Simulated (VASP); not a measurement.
All values below come from LDA (Ceperley-Alder, Perdew-Zunger), VASP's LDA PAW potentials (set 64) (plane waves; VASP).

The input files of a VASP run:

**POSCAR**
```
Rb2Te
1.0
  0.0000000000   4.1413630575   4.1413630575
  4.1413630575   0.0000000000   4.1413630575
  4.1413630575   4.1413630575   0.0000000000
Rb Te
2 1
Cart
  2.0706815287   2.0706815287   2.0706815287
  6.2120445862   6.2120445862   6.2120445862
  0.0000000000   0.0000000000   0.0000000000
```

**INCAR**
```
SYSTEM = Rb2Te
PREC = Accurate
ENCUT = 400
EDIFF = 1E-8
NELM = 100
ALGO = Normal
LREAL = .FALSE.
LASPH = .TRUE.
ISMEAR = 0
SIGMA = 0.01
LMAXMIX = 4
LWAVE = .FALSE.
LCHARG = .FALSE.
IBRION = 8
NSW = 1
LEPSILON = .TRUE.
```

File KPOINTS:
```
Automatic mesh
0
Gamma
7 7 7
0 0 0
```

POTCAR, in this order: Rb_sv Te (LDA.64 set). Program: vasp_std.

Output of the run:

OUTCAR:
```


 HEAD OF MICROSCOPIC STATIC DIELECTRIC TENSOR (INDEPENDENT PARTICLE, excluding Hartree and local field effects)
 ------------------------------------------------------
           4.295457     0.000000    -0.000000
           0.000000     4.295457     0.000000
          -0.000000     0.000000     4.295457
 ------------------------------------------------------

 MACROSCOPIC STATIC DIELECTRIC TENSOR (including local field effects in DFT)
 ------------------------------------------------------
           3.619518    -0.000000    -0.000000
          -0.000000     3.619518    -0.000000
           0.000000     0.000000     3.619518
 ------------------------------------------------------

 PIEZOELECTRIC TENSOR (including local field effects)  for field in x, y, z        (e  Angst)
          XX          YY          ZZ          XY          YZ          ZX
  --------------------------------------------------------------------------------
  x     0.00000     0.00000     0.00000     0.00000     0.00000     0.00000
  y     0.00000     0.00000     0.00000     0.00000     0.00000     0.00000
  z     0.00000     0.00000     0.00000     0.00000     0.00000     0.00000

 PIEZOELECTRIC TENSOR (including local field effects)  for field in x, y, z        (C/m^2)
          XX          YY          ZZ          XY          YZ          ZX
  --------------------------------------------------------------------------------
  x     0.00000     0.00000     0.00000     0.00000     0.00000     0.00000
  y     0.00000     0.00000     0.00000     0.00000     0.00000     0.00000
  z     0.00000     0.00000     0.00000     0.00000     0.00000     0.00000

 BORN EFFECTIVE CHARGES (including local field effects) (in |e|, cummulative output)
 ---------------------------------------------------------------------------------
 ion    1
    1     0.94329     0.00000     0.00000
    2     0.00000     0.94329     0.00000
    3     0.00000     0.00000     0.94329
 ion    2
    1     0.94329     0.00000     0.00000
    2     0.00000     0.94329     0.00000
    3     0.00000     0.00000     0.94329
 ion    3
    1    -1.88659     0.00000     0.00000
    2     0.00000    -1.88659     0.00000
    3     0.00000     0.00000    -1.88659

   1 f  =    2.707492 THz    17.011674 2PiTHz   90.312211 cm-1    11.197282 meV

   2 f  =    2.707492 THz    17.011674 2PiTHz   90.312211 cm-1    11.197282 meV

   3 f  =    2.707492 THz    17.011674 2PiTHz   90.312211 cm-1    11.197282 meV

   4 f  =    2.265868 THz    14.236869 2PiTHz   75.581224 cm-1     9.370873 meV

   5 f  =    2.265868 THz    14.236869 2PiTHz   75.581224 cm-1     9.370873 meV

   6 f  =    2.265868 THz    14.236869 2PiTHz   75.581224 cm-1     9.370873 meV

   7 f/i=    0.000927 THz     0.005825 2PiTHz    0.030926 cm-1     0.003834 meV

   8 f/i=    0.000927 THz     0.005825 2PiTHz    0.030926 cm-1     0.003834 meV

   9 f/i=    0.000927 THz     0.005825 2PiTHz    0.030926 cm-1     0.003834 meV

 MACROSCOPIC STATIC DIELECTRIC TENSOR IONIC CONTRIBUTION
 ------------------------------------------------------
           2.068627     0.000000     0.000000
           0.000000     2.068627    -0.000000
           0.000000    -0.000000     2.068627
 ------------------------------------------------------

 ELASTIC MODULI CONTR FROM IONIC RELAXATION (kBar)
 Direction    XX          YY          ZZ          XY          YZ          ZX
 --------------------------------------------------------------------------------
 XX          -0.0000     -0.0000     -0.0000      0.0000      0.0000      0.0000
 YY          -0.0000     -0.0000      0.0000     -0.0000      0.0000      0.0000
 ZZ          -0.0000      0.0000     -0.0000      0.0000      0.0000     -0.0000
 XY           0.0000     -0.0000      0.0000    -43.5916     -0.0000      0.0000
 YZ           0.0000      0.0000      0.0000     -0.0000    -43.5916     -0.0000
 ZX           0.0000      0.0000     -0.0000      0.0000     -0.0000    -43.5916
 --------------------------------------------------------------------------------

 PIEZOELECTRIC TENSOR IONIC CONTR  for field in x, y, z        (C/m^2)
          XX          YY          ZZ          XY          YZ          ZX
  --------------------------------------------------------------------------------
  x    -0.00000    -0.00000    -0.00000     0.00000     0.00000     0.00000
  y     0.00000    -0.00000     0.00000    -0.00000    -0.00000     0.00000
  z     0.00000     0.00000     0.00000     0.00000     0.00000    -0.00000
```
(Selected blocks of OUTCAR.)

**OUTCAR**
```
 val. band max:        0.0673340743   @ k =  -0.4286   0.4286   0.0000

 cond. band min:       1.8898488059   @ k =   0.0000   0.0000   0.0000


 Fermi energy:         0.1969954746

 k-point     1 :       0.0000    0.0000    0.0000
  band No.  band energies     occupation
      1     -26.0930      2.00000
      2     -26.0351      2.00000
      3     -10.3948      2.00000
      4     -10.3948      2.00000
      5     -10.3948      2.00000
      6     -10.1510      2.00000
      7     -10.1510      2.00000
      8     -10.1510      2.00000
      9      -8.6133      2.00000
     10      -0.2339      2.00000
     11      -0.2339      2.00000
     12      -0.2339      2.00000
     13       1.8898      0.00000
     14       4.2819      0.00000
     15       4.2819      0.00000
     16       6.5552      0.00000

 k-point     2 :       0.1429    0.0000    0.0000
  band No.  band energies     occupation
      1     -26.0900      2.00000
      2     -26.0378      2.00000
      3     -10.3932      2.00000
      4     -10.3847      2.00000
      5     -10.3847      2.00000
      6     -10.2050      2.00000
      7     -10.1649      2.00000
      8     -10.1649      2.00000
      9      -8.5450      2.00000
     10      -0.3758      2.00000
     11      -0.2006      2.00000
     12      -0.2006      2.00000
     13       2.3133      0.00000
     14       4.3267      0.00000
     15       4.3267      0.00000
     16       6.0041      0.00000

 k-point     3 :       0.2857    0.0000    0.0000
  band No.  band energies     occupation
      1     -26.0817      2.00000
      2     -26.0456      2.00000
      3     -10.4132      2.00000
      4     -10.3554      2.00000
      5     -10.3554      2.00000
      6     -10.2862      2.00000
      7     -10.2028      2.00000
      8     -10.2028      2.00000
      9      -8.4095      2.00000
     10      -0.5504      2.00000
     11      -0.1239      2.00000
     12      -0.1239      2.00000
     13       3.1365      0.00000
...
```

The dielectric response may not be converged in the k-mesh; for small gaps it tends to come out too large. Unless said otherwise, spin-orbit coupling is left out, though it shifts the bands of the heavy elements here.

The structure comes from a computed database's Rb2Te entry (Fm-3m); how it stands against other phases isn't given here. It was relaxed first, which changed the volume by -9 %.
